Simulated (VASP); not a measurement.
# TeAs (Pm-3m) in VASP: a series of runs, part 2 of 2

VASP 6.6.1. Earlier steps stand in the parts before.

## Step 3: Single point, PBE

This run uses another cell than the first one, of 23.37 Å³/atom, 0.990 times its volume.

Contents of INCAR:

```
SYSTEM = TeAs
ALGO     = Normal         ! electronic algorithm
EDIFF    = 1E-6           ! SCF threshold, eV
ENCUT    = 500            ! plane-wave cutoff, eV
GGA      = PE             ! functional
GGA_COMPAT= .FALSE.      
ISIF     = 2              ! what is computed and relaxed
ISMEAR   = -1             ! smearing method
LASPH    = .TRUE.         ! aspherical terms in the spheres
LCHARG   = .TRUE.         ! write CHGCAR
LELF     = .TRUE.         ! ELF
LREAL    = .FALSE.        ! projectors in reciprocal space
LVHAR    = .TRUE.       
LWAVE    = .FALSE.        ! write WAVECAR
NBANDS   = 12             ! bands
NELM     = 120            ! most SCF steps
PREC     = Accurate       ! precision mode
SIGMA    = 0.05           ! smearing width, eV
```

Contents of KPOINTS:

```
k-points
0
G
  7 7 7
  0 0 0
```

Contents of POSCAR:

```
TeAs
1.0
    3.6023518644      0.0000000000      0.0000000000
    0.0000000000      3.6023518644      0.0000000000
    0.0000000000      0.0000000000      3.6023518644
Te As
1 1
Direct
    0.0000000000      0.0000000000      0.0000000000
    0.5000000000      0.5000000000      0.5000000000
```

Potentials or basis: VASP PAW PBE potentials, release 64 (Te, As).

Command:

```bash
cat potpaw_PBE.64/Te/POTCAR potpaw_PBE.64/As/POTCAR > POTCAR
mpirun -np 1 vasp_std > vasp.out
```

OUTCAR:

```text
SYSTEM = TeAs
   EDIFF = 1E-6
   ENCUT = 500
   GGA = PE
   ISIF = 2
   ISMEAR = -1
   LASPH = .TRUE.
   LREAL = .FALSE.
   NELM = 120
   PREC = Accurate

 ion  position               nearest neighbor table
   1  0.000  0.000  0.000-   2 3.12   2 3.12   2 3.12   2 3.12   2 3.12   2 3.12   2 3.12   2 3.12

   2  0.500  0.500  0.500-   1 3.12   1 3.12   1 3.12   1 3.12   1 3.12   1 3.12   1 3.12   1 3.12

  LATTYP: Found a simple cubic cell.
 ALAT       =     3.6023518644

  Lattice vectors:

 A1 = (   3.6023518644,   0.0000000000,   0.0000000000)
 A2 = (   0.0000000000,   3.6023518644,   0.0000000000)
 A3 = (   0.0000000000,   0.0000000000,   3.6023518644)

Analysis of symmetry for initial positions (statically):
=====================================================================
 Subroutine PRICEL returns:
 Original cell was already a primitive cell.

 Routine SETGRP: Setting up the symmetry group for a
 simple cubic supercell.

 Subroutine GETGRP returns: Found 48 space group operations
 (whereof 48 operations were pure point group operations)
 out of a pool of 48 trial point group operations.

The static configuration has the point symmetry O_h .

Analysis of symmetry for dynamics (positions and initial velocities):
=====================================================================
 Subroutine PRICEL returns:
 Original cell was already a primitive cell.

 Routine SETGRP: Setting up the symmetry group for a
 simple cubic supercell.

 Subroutine GETGRP returns: Found 48 space group operations
 (whereof 48 operations were pure point group operations)
 out of a pool of 48 trial point group operations.

The dynamic configuration has the point symmetry O_h .

 Subroutine INISYM returns: Found 48 space group operations
 (whereof 48 operations are pure point group operations),
 and found     1 'primitive' translations

----------------------------------------------------------------------------------------
[... 115 lines left out ...]
   AEXX    =    0.0000 exact exchange contribution
   IVDW    =     0    specifies the selected vdW correction
   LEPSILON=     F    determine dielectric tensor
   LRPA    =     F    only Hartree local field effects (RPA)
 non-spin polarized calculation
  energy-cutoff  :      500.00
  volume of cell :       46.75
 maximum number of plane-waves:      1213
 NGX is ok and might be reduce to    28
   NGX = 13   NGY = 13   NGZ = 13

 number of electron      10.9999999 magnetization

 Free energy of the ion-electron system (eV)
  ---------------------------------------------------
  ext. energy  EPLUGINS =         0.00000000
  ---------------------------------------------------
  free energy    TOTEN  =        -6.95642157 eV

  energy without entropy =       -6.93907772  energy(sigma->0) =       -6.94774965

 E-fermi :   7.4627     XC(G=0): -10.4493

 val. band max:        7.4240211377   @ k =   0.4286   0.4286   0.1429
 cond. band min:       7.4746173865   @ k =   0.2857   0.1429   0.0000
 fundamental gap:      0.0505962487
 Fermi energy:         7.4627294874

 k-point     1 :       0.0000    0.0000    0.0000
  band No.  band energies     occupation
      1      -6.9561      2.00000
      2      -0.2111      2.00000
      3       4.8605      2.00000
      4       4.8605      2.00000
      5       4.8605      2.00000
      6      10.7238      0.00000
      7      10.7238      0.00000
      8      11.8681      0.00000
      9      11.8681      0.00000
     10      11.8681      0.00000
     11      18.8048      0.00000
     12      18.8048      0.00000
[... 271 lines left out ...]
 k-point    20 :       0.4286    0.4286    0.4286
  band No.  band energies     occupation
      1      -2.6251      2.00000
      2      -2.1575      2.00000
      3       3.0999      2.00000
      4       3.4568      2.00000
      5       3.4568      2.00000
      6       5.1933      2.00000
      7       5.1933      2.00000
      8       6.1959      2.00000
      9      19.7780      0.00000
     10      20.9212      0.00000
     11      20.9212      0.00000
     12      22.7110      0.00000

------------------------ aborting loop because EDIFF is reached ----------------------------------------

  FORCE on cell =-STRESS in cart. coord.  units (eV):
  Direction    XX          YY          ZZ          XY          YZ          ZX
  --------------------------------------------------------------------------------------
  -------------------------------------------------------------------------------------
  Total        0.1672443      0.1672443      0.1672443      0.0000000      0.0000000     -0.0000000
  in kB        5.7319637      5.7319637      5.7319637      0.0000000      0.0000000     -0.0000000
  external PRESSURE =       5.7319637 kB  Pullay stress =       0.0000000 kB

 VOLUME and BASIS-vectors are now :
 -----------------------------------------------------------------------------
  energy-cutoff  :      500.00
  volume of cell :       46.75
      direct lattice vectors                 reciprocal lattice vectors
     3.602351864  0.000000000  0.000000000     0.277596425  0.000000000  0.000000000
     0.000000000  3.602351864  0.000000000     0.000000000  0.277596425  0.000000000
     0.000000000  0.000000000  3.602351864     0.000000000  0.000000000  0.277596425

 POSITION                                       TOTAL-FORCE (eV/Angst)
 -----------------------------------------------------------------------------------
      0.00000      0.00000      0.00000         0.000000      0.000000      0.000000
      1.80118      1.80118      1.80118         0.000000      0.000000      0.000000
 -----------------------------------------------------------------------------------
    total drift:                                0.000000      0.000000      0.000000

  FREE ENERGIE OF THE ION-ELECTRON SYSTEM (eV)
  ---------------------------------------------------
  free  energy   TOTEN  =        -6.9564215726 eV

  energy  without entropy=       -6.9390777187  energy(sigma->0) =       -6.94774965
```

stdout:

```text
POSCAR found type information on POSCAR TeAs
 POSCAR found :  2 types and       2 ions
 scaLAPACK will be used
 LDA part: xc-table for (Slater+PW92), standard interpolation
 POSCAR, INCAR and KPOINTS ok, starting setup
 FFT: planning ... GRIDC
 FFT: planning ... GRID_SOFT
 FFT: planning ... GRID
 WAVECAR not read
 entering main loop
```

It took 12 s on 1 thread of Intel Xeon 8259CL, shared host; peak memory 0.16 GiB.

Results:

```yaml
Free_energy: -6.9564 eV
Pressure: 0.6 GPa
```

Caveat: spin-orbit coupling is left out, which moves the levels of the heavy elements.

## Step 4: Single point, PBE

This run uses another cell than the first one, of 23.85 Å³/atom, 1.010 times its volume.

Contents of INCAR:

```
PREC     = Accurate       # precision mode
ENCUT    = 500            # plane-wave cutoff, eV
EDIFF    = 1E-6           # SCF threshold, eV
ISMEAR   = -1             # smearing method
SIGMA    = 0.05           # smearing width, eV
LREAL    = False          # projectors in reciprocal space
LASPH    = True           # aspherical terms in the spheres
NELM     = 120            # most SCF steps
ALGO     = Normal         # electronic algorithm
ISIF     = 2              # what is computed and relaxed
LWAVE    = False          # write WAVECAR
LCHARG   = True           # write CHGCAR
GGA      = PE             # functional
LELF     = True           # ELF
LVHAR    = True         
NBANDS   = 12             # bands
GGA_COMPAT= False
```

Contents of KPOINTS:

```
Automatic mesh
0
Gamma
  7 7 7
```

Contents of POSCAR:

```
TeAs
1.0
    3.6264485799      0.0000000000      0.0000000000
    0.0000000000      3.6264485799      0.0000000000
    0.0000000000      0.0000000000      3.6264485799
Te As
1 1
Direct
    0.0000000000      0.0000000000      0.0000000000
    0.5000000000      0.5000000000      0.5000000000
```

Command:

```bash
cat potpaw_PBE.64/Te/POTCAR potpaw_PBE.64/As/POTCAR > POTCAR
mpirun -np 1 vasp_std > vasp.out
```

It took 14 s on 1 thread of Intel Xeon 8259CL, shared host; peak memory 0.16 GiB.

Results (log left out):

* Free energy: -6.9559 eV
* Pressure: -0.7 GPa

Levels at points of the mesh, in eV from the Fermi level:
| k point | band 2 | band 3 | band 4 | band 5 | band 6 | band 7 | band 8 | band 9 |
| --- | --- | --- | --- | --- | --- | --- | --- | --- |
| (0.00, 0.00, 0.00) | -7.74 | -2.54 | -2.54 | -2.54 | 3.33 | 3.33 | 4.28 | 4.28 |

Caveat: spin-orbit coupling is left out, which moves the levels of the heavy elements.

## Step 5: Summary

```csv
cell,gap on the mesh (eV),pressure (GPa)
"a = 3.614 Å, 2 atoms",none,-0.1
"a = 3.602 Å, 2 atoms",none,0.6
"a = 3.626 Å, 2 atoms",none,-0.7
```

Alike in all rows: task single point; level PBE; potentials or basis VASP PAW PBE potentials, release 64 (Te, As); no spin polarisation; k mesh 7 × 7 × 7; cutoff (eV) 500; smearing fermi-dirac 0.05 eV.

Caveats: spin-orbit coupling is left out, which moves the levels of the heavy elements.

Absolute energies hang on the potentials; compare differences alone.
